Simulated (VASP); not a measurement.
Computed with optB86b-vdW, VASP's PBE PAW potentials (set 64) (plane waves; VASP).

Input for VASP

**KPOINTS**
```
k-points along high-symmetry lines
15
Line-mode
Reciprocal
  0.000000   0.000000   0.000000 ! GAMMA
  0.500000  -0.500000   0.500000 ! H

  0.500000  -0.500000   0.500000 ! H
  0.000000  -0.000000   0.500000 ! N

  0.000000  -0.000000   0.500000 ! N
  0.000000   0.000000   0.000000 ! GAMMA

  0.000000   0.000000   0.000000 ! GAMMA
  0.250000   0.250000   0.250000 ! P

  0.250000   0.250000   0.250000 ! P
  0.500000  -0.500000   0.500000 ! H

  0.250000   0.250000   0.250000 ! P
  0.000000  -0.000000   0.500000 ! N
```

**INCAR**
```
SYSTEM = K
PREC = Accurate
ENCUT = 520
EDIFF = 1E-7
NELM = 100
ALGO = Normal
LREAL = .FALSE.
LASPH = .TRUE.
ISMEAR = 0
SIGMA = 0.05
GGA = MK
PARAM1 = 0.1234
PARAM2 = 1.0
LUSE_VDW = .TRUE.
AGGAC = 0.0
LWAVE = .FALSE.
LCHARG = .FALSE.
LORBIT = 11
ICHARG = 11
```

File POSCAR:
```
K
1
   -2.5973388052     2.5973388052     2.5973388052
    2.5973388052    -2.5973388052     2.5973388052
    2.5973388052     2.5973388052    -2.5973388052
K
1
Direct
  0.0000000000   0.0000000000   0.0000000000
```

POTCAR, in this order: K_sv (PBE.64 set). Program: vasp_std. Read from the step before: CHGCAR.

What VASP printed:

### OSZICAR
```
       N       E                     dE             d eps       ncg     rms          rms(c)
DAV:   1     0.487495292838E+02    0.48750E+02   -0.36842E+03  1440   0.861E+02
DAV:   2     0.251452357612E+01   -0.46235E+02   -0.45859E+02  1440   0.213E+02
DAV:   3     0.109935844642E+01   -0.14152E+01   -0.14108E+01  2392   0.348E+01
DAV:   4     0.107229673193E+01   -0.27062E-01   -0.26922E-01  2184   0.371E+00
DAV:   5     0.107195855469E+01   -0.33818E-03   -0.33816E-03  2336   0.273E-01
DAV:   6     0.107195704528E+01   -0.15094E-05   -0.15094E-05  2288   0.161E-02
DAV:   7     0.107195704097E+01   -0.43061E-08   -0.42607E-08  2464   0.887E-04
   1 F= 0.10719570E+01 E0= 0.10724775E+01  d E =-.104085E-02
```

### OUTCAR
```
 val. band max:        0.4566832716   @ k =   0.0536   0.0536   0.4464

 cond. band min:       0.5148779323   @ k =   0.0714   0.0714   0.4286



 k-point     1 :       0.0000    0.0000    0.0000
  band No.  band energies     occupation
      1     -32.0993      2.00000
      2     -15.6022      2.00000
      3     -15.6022      2.00000
      4     -15.6022      2.00000
      5      -2.2837      2.00000
      6       4.2641      0.00000
      7       4.2642      0.00000
      8       4.2642      0.00000

 k-point     2 :       0.0357   -0.0357    0.0357
  band No.  band energies     occupation
      1     -32.0992      2.00000
      2     -15.6036      2.00000
      3     -15.6029      2.00000
      4     -15.6029      2.00000
      5      -2.2506      2.00000
      6       4.2272      0.00000
      7       4.2272      0.00000
      8       4.2837      0.00000

 k-point     3 :       0.0714   -0.0714    0.0714
  band No.  band energies     occupation
      1     -32.0988      2.00000
      2     -15.6075      2.00000
      3     -15.6049      2.00000
      4     -15.6049      2.00000
      5      -2.1517      2.00000
      6       4.1278      0.00000
      7       4.1278      0.00000
      8       4.3419      0.00000

 k-point     4 :       0.1071   -0.1071    0.1071
  band No.  band energies     occupation
      1     -32.0982      2.00000
      2     -15.6136      2.00000
      3     -15.6081      2.00000
      4     -15.6081      2.00000
      5      -1.9888      2.00000
      6       3.9922      0.00000
      7       3.9926      0.00000
      8       4.4095      0.00000

 k-point     5 :       0.1429   -0.1429    0.1429
  band No.  band energies     occupation
      1     -32.0974      2.00000
      2     -15.6210      2.00000
      3     -15.6125      2.00000
      4     -15.6125      2.00000
      5      -1.7646      2.00000
      6       3.8471      0.00000
      7       3.8471      0.00000
      8       3.9720      0.00000
...
```

The density is held fixed in this step, so its total energy and stress have no physical meaning.

The crystal is K in the bcc structure. It was relaxed first. It is a metal: the "val. band max" and "cond. band min" in OUTCAR are only the nearest levels below and above the Fermi level among the sampled k-points, and their distance is no band gap.
